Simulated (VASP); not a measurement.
# TmMg (P1) in VASP: notebook

Runs on TmMg. Level: PBE. Tasks: single point.

Everything below comes from runs of VASP 6.6.1. Logs are shortened: lines on timing, memory, paths and dates and some standing lists are left out, and cuts for length are marked.

## (1) Starting point

The typed cell holds 2 atoms: a = 3.611 Å, b = 3.651 Å, c = 3.649 Å, α = 90.72°, β = 89.67°, γ = 90.68°.

The cell was built by a generator and needn't be a form met in nature.

## (2) Single point, PBE, collinear spin, typed start

The input, INCAR:

```
SYSTEM = TmMg
PREC = Accurate ; ENCUT = 520
EDIFF = 1E-6 ; ISMEAR = -1
SIGMA = 0.0209 ; LREAL = .FALSE.
LASPH = .TRUE. ; NELM = 150
ALGO = Normal ; ISIF = 2
LWAVE = .FALSE. ; LCHARG = .FALSE.
ISPIN = 2 ; MAGMOM = 1.3 0
LORBIT = 11 ; LMAXMIX = 6
GGA = PE ; NBANDS = 24
```

The input, KPOINTS:

```
Automatic mesh
0
Gamma
  5 5 5
  0.5 0.5 0
```

The input, POSCAR:

```
TmMg
1.0
    3.6113570000     -0.0214390000      0.0105370000
   -0.0214390000      3.6508200000     -0.0227580000
    0.0105370000     -0.0227580000      3.6485970000
Tm Mg
1 1
Direct
    0.4640070000      0.5073280000      0.5530830000
    0.0530410000      0.9959680000      0.0021690000
```

Potentials or basis: VASP PAW PBE potentials, release 64 (Tm, Mg).

Run with:

```console
> cat potpaw_PBE.64/Tm/POTCAR potpaw_PBE.64/Mg/POTCAR > POTCAR
> mpirun -np 1 vasp_std > vasp.out
```

OUTCAR:

```text
SYSTEM = TmMg
   PREC = Accurate
   ENCUT = 520
   EDIFF = 1E-6
   ISMEAR = -1
   LREAL = .FALSE.
   LASPH = .TRUE.
   NELM = 150
   ISIF = 2
   ISPIN = 2
   LORBIT = 11
   GGA = PE

 ion  position               nearest neighbor table
   1  0.464  0.507  0.553-   2 2.83   2 2.89   2 3.10   2 3.10   2 3.20   2 3.30   2 3.42   2 3.46

   2  0.053  0.996  0.002-   1 2.83   1 2.89   1 3.10   1 3.10   1 3.20   1 3.30   1 3.42   1 3.46

  LATTYP: Found a triclinic cell.
 ALAT       =     5.1187290391
 B/A-ratio  =     0.7055337332
 C/A-ratio  =     1.5861055446
 COS(alpha) =     0.0000668990
 COS(beta)  =     0.6367315168
 COS(gamma) =     0.7013691654

  Lattice vectors:

 A1 = (   3.6008200000,   0.0013190000,  -3.6380600000)
 A2 = (   3.6113570000,  -0.0214390000,   0.0105370000)
 A3 = (   0.0003650000,  -3.6053040000,  -7.2744360000)

Analysis of symmetry for initial positions (statically):
=====================================================================
 Subroutine PRICEL returns:
 Original cell was already a primitive cell.

 Routine SETGRP: Setting up the symmetry group for a
 triclinic supercell.

 Subroutine GETGRP returns: Found  1 space group operations
 (whereof  1 operations were pure point group operations)
 out of a pool of  2 trial point group operations.

The static configuration has the point symmetry C_1 .

Analysis of symmetry for dynamics (positions and initial velocities):
=====================================================================
 Subroutine PRICEL returns:
 Original cell was already a primitive cell.

 Routine SETGRP: Setting up the symmetry group for a
 triclinic supercell.

 Subroutine GETGRP returns: Found  1 space group operations
 (whereof  1 operations were pure point group operations)
 out of a pool of  2 trial point group operations.

The dynamic configuration has the point symmetry C_1 .

Analysis of structural, dynamic, and magnetic symmetry:
=====================================================================
 Subroutine PRICEL returns:
 Original cell was already a primitive cell.

 Routine SETGRP: Setting up the symmetry group for a
 triclinic supercell.

 Subroutine GETGRP returns: Found  1 space group operations
 (whereof  1 operations were pure point group operations)
 out of a pool of  2 trial point group operations.

The overall configuration has the point symmetry C_1 .

 Subroutine INISYM returns: Found  1 space group operations
 (whereof  1 operations are pure point group operations),
 and found     1 'primitive' translations

----------------------------------------------------------------------------------------

                                     Primitive cell

  volume of cell :      48.1007

  direct lattice vectors                    reciprocal lattice vectors
     3.611357000 -0.021439000  0.010537000     0.276916150  0.001621235 -0.000789610
    -0.021439000  3.650820000 -0.022758000     0.001621235  0.273931209  0.001703955
     0.010537000 -0.022758000  3.648597000    -0.000789610  0.001703955  0.274090863

  length of vectors
     3.611436008  3.650953879  3.648683190     0.276922022  0.273941306  0.274097296

  position of ions in fractional coordinates (direct lattice)
     0.464007000  0.507328000  0.553083000
     0.053041000  0.995968000  0.002169000

  ion indices of the primitive-cell ions
   primitive index   ion index
                 1           1
                 2           2

----------------------------------------------------------------------------------------

 KPOINTS: Automatic mesh

Automatic generation of k-mesh.
 Grid dimensions read from file:
 generate k-points for:    5    5    5

 Generating k-lattice:

  Cartesian coordinates                     Fractional coordinates (reciprocal lattice)
     0.055383230  0.000324247 -0.000157922     0.200000000 -0.000000000  0.000000000
     0.000324247  0.054786242  0.000340791     0.000000000  0.200000000  0.000000000
    -0.000157922  0.000340791  0.054818173    -0.000000000  0.000000000  0.200000000

  Length of vectors
     0.055384404  0.054788261  0.054819459

  Shift w.r.t. Gamma in fractional coordinates (k-lattice)
     0.500000000  0.500000000  0.000000000

 Subroutine IBZKPT returns following result:
 ===========================================

 Found     63 irreducible k-points:

 Following reciprocal coordinates:
            Coordinates               Weight
  0.100000  0.100000  0.000000      2.000000
  0.300000  0.100000  0.000000      2.000000
  0.500000  0.100000  0.000000      2.000000
 -0.300000  0.100000  0.000000      2.000000
 -0.100000  0.100000  0.000000      2.000000
  0.100000  0.300000  0.000000      2.000000
[... 16 lines left out ...]
 -0.100000  0.300000  0.200000      2.000000
  0.100000  0.500000  0.200000      2.000000
 [... further k-points ...]
   k-points           NKPTS =     63   k-points in BZ     NKDIM =     63   number of bands    NBANDS=     24
   number of dos      NEDOS =    301   number of ions     NIONS =      2
   total plane-waves  NPLWV =  21952
   dimension x,y,z NGX =    28 NGY =   28 NGZ =   28
   dimension x,y,z NGXF=    56 NGYF=   56 NGZF=   56
   ions per type =               1   1
   NGX,Y,Z   is equivalent  to a cutoff of  12.89, 12.75, 12.76 a.u.
   NGXF,Y,Z  is equivalent  to a cutoff of  25.78, 25.50, 25.52 a.u.
 SYSTEM =  TmMg
   PREC   = accura    normal or accurate (medium, high low for compatibility)
   ISTART =      0    job   : 0-new  1-cont  2-samecut
   ICHARG =      2    charge: 1-file 2-atom 10-const
   ISPIN  =      2    spin polarized calculation?
   LNONCOLLINEAR =      F non collinear calculations
   LSORBIT =      F    spin-orbit coupling
   LASPH  =      T    aspherical Exc in radial PAW
   ENCUT  =  520.0 eV  38.22 Ry    6.18 a.u.   6.71  6.79  6.78*2*pi/ulx,y,z
   NELM   =    150;   NELMIN=  2; NELMDL= -5     # of ELM steps
   EDIFF  = 0.1E-05   stopping-criterion for ELM
   LREAL  =      F    real-space projection
   EDIFFG = 0.1E-04   stopping-criterion for IOM
   NSW    =      0    number of steps for IOM
   IBRION =     -1    ionic relax: 0-MD 1-quasi-New 2-CG
   NFREE  =      0    steps in history (QN), initial steepest desc. (CG)
   ISIF   =      2    stress and relaxation
   ISYM   =      2    0-nonsym 1-usesym 2-fastsym
   POTIM  = 0.5000    time-step for ionic-motion
   TEBEG  =    0.0;   TEEND  =   0.0 temperature during run
   PSTRESS=    0.0 pullay stress
   NELECT =      25.0000    total number of electrons
   NUPDOWN=      -1.0000    fix difference up-down
   EMIN   =  10.00;   EMAX   =-10.00  energy-range for DOS
   EFERMI =   0.00;   METHOD = LEGACY
   ISMEAR =    -1;   SIGMA  =   0.02  broadening in eV -4-tet -1-fermi 0-gaus
   EFERMI_NEDOS =   21; number of points for ismear=-14 and -15
   IALGO  =     38    algorithm
   IMIX   =      4    mixing-type and parameters
     AMIX     =   0.40;   BMIX     =  1.00
     AMIX_MAG =   1.60;   BMIX_MAG =  1.00
  volume/ion in A,a.u.               =      24.05       162.30
  Fermi-wavevector in a.u.,A,eV,Ry     =   1.316248  2.487348 23.572220  1.732509
  Thomas-Fermi vector in A             =   2.446374
   LORBIT       =     11    0 simple, 1 ext, 2 COOP (PROOUT), +10 PAW based schemes
   GGA     = PE    functional components
   LHFCALC =     F    Hartree Fock is set to
   AEXX    =    0.0000 exact exchange contribution
   IVDW    =     0    specifies the selected vdW correction
   LEPSILON=     F    determine dielectric tensor
   LRPA    =     F    only Hartree local field effects (RPA)
 spin polarized calculation
  energy-cutoff  :      520.00
  volume of cell :       48.10
 maximum number of plane-waves:      1315
   NGX = 13   NGY = 13   NGZ = 13

 number of electron      24.9999993 magnetization       1.2132772

 Free energy of the ion-electron system (eV)
  ---------------------------------------------------
  ext. energy  EPLUGINS =         0.00000000
  ---------------------------------------------------
  free energy    TOTEN  =        -5.23027873 eV

  energy without entropy =       -5.21832663  energy(sigma->0) =       -5.22430268

 E-fermi :   2.7386     XC(G=0):  -9.8974

 val. band max:        2.7383051034   @ k =   0.1000  -0.1000   0.2000
 cond. band min:       2.7403757303   @ k =   0.1000  -0.1000   0.2000
 fundamental gap:      0.0020706269
 Fermi energy:         2.7385875925

 spin component 1

 k-point     1 :       0.1000    0.1000    0.0000
  band No.  band energies     occupation
      1     -47.6893      1.00000
      2     -20.8589      1.00000
      3     -20.8452      1.00000
      4     -20.7970      1.00000
      5      -3.1741      1.00000
      6       0.7669      1.00000
[... 16 lines left out ...]
     23      13.9290      0.00000
     24      16.9656      0.00000
[... 598 lines left out ...]
      2     -21.0562      1.00000
      3     -20.9156      1.00000
      4     -20.7717      1.00000
      5       0.0607      1.00000
      6       0.2229      1.00000
[... 16 lines left out ...]
     23      13.9864      0.00000
     24      16.0535      0.00000

 [... further k-points ...]

 spin component 2

 k-point     1 :       0.1000    0.1000    0.0000
  band No.  band energies     occupation
      1     -47.1174      1.00000
      2     -20.4639      1.00000
      3     -20.4512      1.00000
      4     -20.4131      1.00000
      5      -3.2239      1.00000
      6       2.0882      1.00000
[... 16 lines left out ...]
     23      13.9439      0.00000
     24      16.9284      0.00000
[... 598 lines left out ...]
      2     -20.6812      1.00000
      3     -20.5130      1.00000
      4     -20.3902      1.00000
      5       0.0190      1.00000
      6       0.1996      1.00000
[... 16 lines left out ...]
     23      13.9444      0.00000
     24      16.0675      0.00000

 [... further k-points ...]

------------------------ aborting loop because EDIFF is reached ----------------------------------------

  FORCE on cell =-STRESS in cart. coord.  units (eV):
  Direction    XX          YY          ZZ          XY          YZ          ZX
  --------------------------------------------------------------------------------------
  -------------------------------------------------------------------------------------
  Total        2.2525021      3.1255348      2.6457536     -0.0087556      0.2901395     -0.6069664
  in kB       75.0282195    104.1079224     88.1269692     -0.2916374      9.6642074    -20.2173425
  external PRESSURE =      89.0877037 kB  Pullay stress =       0.0000000 kB

 VOLUME and BASIS-vectors are now :
 -----------------------------------------------------------------------------
  energy-cutoff  :      520.00
  volume of cell :       48.10
      direct lattice vectors                 reciprocal lattice vectors
     3.611357000 -0.021439000  0.010537000     0.276916150  0.001621235 -0.000789610
    -0.021439000  3.650820000 -0.022758000     0.001621235  0.273931209  0.001703955
     0.010537000 -0.022758000  3.648597000    -0.000789610  0.001703955  0.274090863

 POSITION                                       TOTAL-FORCE (eV/Angst)
 -----------------------------------------------------------------------------------
      1.67065      1.82963      2.01132         1.442649     -0.205009     -0.967444
      0.17022      3.63491     -0.01419        -1.442649      0.205009      0.967444
 -----------------------------------------------------------------------------------
    total drift:                               -0.000373      0.000280      0.000293

  FREE ENERGIE OF THE ION-ELECTRON SYSTEM (eV)
  ---------------------------------------------------
  free  energy   TOTEN  =        -5.2302787342 eV

  energy  without entropy=       -5.2183266265  energy(sigma->0) =       -5.22430268

 total charge

# of ion       s       p       d       f       tot
--------------------------------------------------
    1        2.192   5.977   0.460  12.477  21.106
    2        0.263   0.152   0.014   0.000   0.429
--------------------------------------------------
tot          2.455   6.130   0.474  12.477  21.536

 magnetization (x)

# of ion       s       p       d       f       tot
--------------------------------------------------
    1        0.005  -0.026  -0.006   1.320   1.293
    2       -0.000  -0.007  -0.001   0.000  -0.009
--------------------------------------------------
tot          0.005  -0.033  -0.007   1.320   1.285
```

It took 7.4 min on 1 thread of AMD EPYC 9R45 (Zen 5), shared host; peak memory 0.24 GiB.

What came out:

- Free energy: -5.2303 eV
- Pressure: 8.9 GPa
- Largest force: 1.749 eV/Å
- Band gap on the k mesh: none (metal or under the smearing width)
- Net moment: 1.21 μB per cell
- Site moments: Tm +1.29; Mg -0.01 μB
- Valence electrons inside the program's atomic spheres: Tm 21.11; Mg 0.43

Forces on the atoms (eV/Å):
```
Tm   1.443 -0.205 -0.967
Mg  -1.443  0.205  0.967
```

Levels at points of the mesh, in eV from the Fermi level:
Spin up:
```
           k point  band 11  band 12  band 13  band 14  band 15  band 16
(0.50, 0.50, 0.00)    -1.13    -1.12    -0.50     0.24     0.46     3.11
```
Spin down:
```tsv
k point	band 9	band 10	band 11	band 12	band 13	band 14	band 15	band 16
(0.50, 0.50, 0.00)	-0.46	-0.33	-0.30	-0.09	-0.07	0.44	0.60	3.14
```

Caveat: the magnetic or orbital state may not be the lowest; spin-orbit coupling is left out, which moves the levels of the heavy elements; without U or exact exchange the f levels are misplaced, which can shift volumes; forces of over 1 eV/Å show positions far from the minimum, so gaps and moduli don't describe the material at rest.

## (3) Single point, PBE, collinear spin, typed start

The input, INCAR:

```
SYSTEM = TmMg
ALGO = Normal
EDIFF = 1E-7
ENCUT = 520
GGA = PE
ISIF = 2
ISMEAR = 1
ISPIN = 2
LASPH = .True.
LCHARG = .False.
LMAXMIX = 6
LORBIT = 11
LREAL = .False.
LWAVE = .False.
MAGMOM = 1.3 0
NBANDS = 24
NELM = 150
PREC = Accurate
SIGMA = 0.001
```

KPOINTS is that of step 2.

POSCAR is that of step 2.

Potentials or basis: VASP PAW PBE potentials, release 64 (Tm, Mg).

Run with:

```console
> cat potpaw_PBE.64/Tm/POTCAR potpaw_PBE.64/Mg/POTCAR > POTCAR
> mpirun -np 1 vasp_std > vasp.out
```

OUTCAR:

```text
SYSTEM = TmMg
   EDIFF = 1E-7
   ENCUT = 520
   GGA = PE
   ISIF = 2
   ISMEAR = 1
   ISPIN = 2
   LASPH = .True.
   LORBIT = 11
   LREAL = .False.
   NELM = 150
   PREC = Accurate

 ion  position               nearest neighbor table
   1  0.464  0.507  0.553-   2 2.83   2 2.89   2 3.10   2 3.10   2 3.20   2 3.30   2 3.42   2 3.46

   2  0.053  0.996  0.002-   1 2.83   1 2.89   1 3.10   1 3.10   1 3.20   1 3.30   1 3.42   1 3.46

  LATTYP: Found a triclinic cell.
 ALAT       =     5.1187290391
 B/A-ratio  =     0.7055337332
 C/A-ratio  =     1.5861055446
 COS(alpha) =     0.0000668990
 COS(beta)  =     0.6367315168
 COS(gamma) =     0.7013691654

  Lattice vectors:

 A1 = (   3.6008200000,   0.0013190000,  -3.6380600000)
 A2 = (   3.6113570000,  -0.0214390000,   0.0105370000)
 A3 = (   0.0003650000,  -3.6053040000,  -7.2744360000)

Analysis of symmetry for initial positions (statically):
[... 852 lines left out ...]
      2     -20.4656      1.00000
      3     -20.4382      1.00000
      4     -20.4259      1.00000
      5      -3.2124      1.00000
      6       2.0813      1.00000
[... 637 lines left out ...]
     23      13.9568      0.00000
     24      16.0792      0.00000

 [... further k-points ...]

------------------------ aborting loop because EDIFF is reached ----------------------------------------

  FORCE on cell =-STRESS in cart. coord.  units (eV):
  Direction    XX          YY          ZZ          XY          YZ          ZX
  --------------------------------------------------------------------------------------
  -------------------------------------------------------------------------------------
  Total        2.2886115      2.9362406      2.6082072      0.0318328      0.2837685     -0.6129830
  in kB       76.2309803     97.8027524     86.8763406      1.0603131      9.4519964    -20.4177501
  external PRESSURE =      86.9700245 kB  Pullay stress =       0.0000000 kB

 VOLUME and BASIS-vectors are now :
 -----------------------------------------------------------------------------
  energy-cutoff  :      520.00
  volume of cell :       48.10
      direct lattice vectors                 reciprocal lattice vectors
     3.611357000 -0.021439000  0.010537000     0.276916150  0.001621235 -0.000789610
    -0.021439000  3.650820000 -0.022758000     0.001621235  0.273931209  0.001703955
     0.010537000 -0.022758000  3.648597000    -0.000789610  0.001703955  0.274090863

 POSITION                                       TOTAL-FORCE (eV/Angst)
 -----------------------------------------------------------------------------------
      1.67065      1.82963      2.01132         1.444569     -0.206088     -0.967214
      0.17022      3.63491     -0.01419        -1.444569      0.206088      0.967214
 -----------------------------------------------------------------------------------
    total drift:                               -0.000187      0.000380      0.000284

  FREE ENERGIE OF THE ION-ELECTRON SYSTEM (eV)
  ---------------------------------------------------
  free  energy   TOTEN  =        -5.2216660126 eV

  energy  without entropy=       -5.2216644802  energy(sigma->0) =       -5.22166550

 total charge

# of ion       s       p       d       f       tot
--------------------------------------------------
    1        2.192   5.977   0.461  12.476  21.106
    2        0.263   0.152   0.014   0.000   0.429
--------------------------------------------------
tot          2.456   6.129   0.475  12.476  21.535

 magnetization (x)

# of ion       s       p       d       f       tot
--------------------------------------------------
    1        0.005  -0.024   0.004   1.322   1.307
    2       -0.000  -0.006  -0.001   0.000  -0.007
--------------------------------------------------
tot          0.005  -0.030   0.003   1.322   1.300
```

OSZICAR:

```text
N       E                     dE             d eps       ncg     rms          rms(c)
DAV:   1     0.144658109635E+03    0.14466E+03   -0.80675E+03  8880   0.598E+03
DAV:   2     0.174653361440E+02   -0.12719E+03   -0.12021E+03  8752   0.674E+02
DAV:   3    -0.112898104779E+01   -0.18594E+02   -0.18178E+02  8784   0.108E+02
[... 13 lines left out ...]
DAV:  79    -0.522166464532E+01   -0.12671E-05   -0.67166E-06  9408   0.142E-01    0.146E-02
DAV:  80    -0.522166544243E+01   -0.79712E-06   -0.48493E-06  4704   0.107E-01    0.141E-02
DAV:  81    -0.522166534886E+01    0.93574E-07   -0.43957E-06  9032   0.134E-01    0.146E-02
DAV:  82    -0.522166591599E+01   -0.56713E-06   -0.18986E-06  8024   0.645E-02    0.122E-02
DAV:  83    -0.522166601261E+01   -0.96612E-07   -0.21205E-07  3592   0.362E-02
   1 F= -.52216660E+01 E0= -.52216655E+01  d E =-.153245E-05  mag=     1.2565
```

It took 9.3 min on 1 thread of AMD EPYC 9R45 (Zen 5), shared host; peak memory 0.25 GiB.

Results:

* Free energy: -5.2217 eV
* Pressure: 8.7 GPa
* Largest force: 1.751 eV/Å
* Band gap on the k mesh: none (metal or under the smearing width)
* Net moment: 1.26 μB per cell
* Site moments: Tm +1.31; Mg -0.01 μB
* Valence electrons inside the program's atomic spheres: Tm 21.11; Mg 0.43

Forces in eV/Å, atoms in the order of the input:
```
Tm   1.445 -0.206 -0.967
Mg  -1.445  0.206  0.967
```

Stress tensor (GPa, compression positive):
```
 7.62  0.11 -2.04
 0.11  9.78  0.95
-2.04  0.95  8.69
```

Levels at points of the mesh, in eV from the Fermi level:
Spin up:
```tsv
k point	band 10	band 11	band 12	band 13	band 14	band 15	band 16	band 17
(0.50, 0.50, 0.00)	-1.20	-1.13	-1.13	-0.53	0.23	0.44	3.10	3.21
```
Spin down:
```csv
k point,band 9,band 10,band 11,band 12,band 13,band 14,band 15,band 16
"(0.50, 0.50, 0.00)",-0.48,-0.32,-0.27,-0.13,-0.09,0.48,0.58,3.14
```

Caveat: the magnetic or orbital state may not be the lowest; spin-orbit coupling is left out, which moves the levels of the heavy elements; without U or exact exchange the f levels are misplaced, which can shift volumes; forces of over 1 eV/Å show positions far from the minimum, so gaps and moduli don't describe the material at rest. The state reached can hang on the start; a lower one may exist.
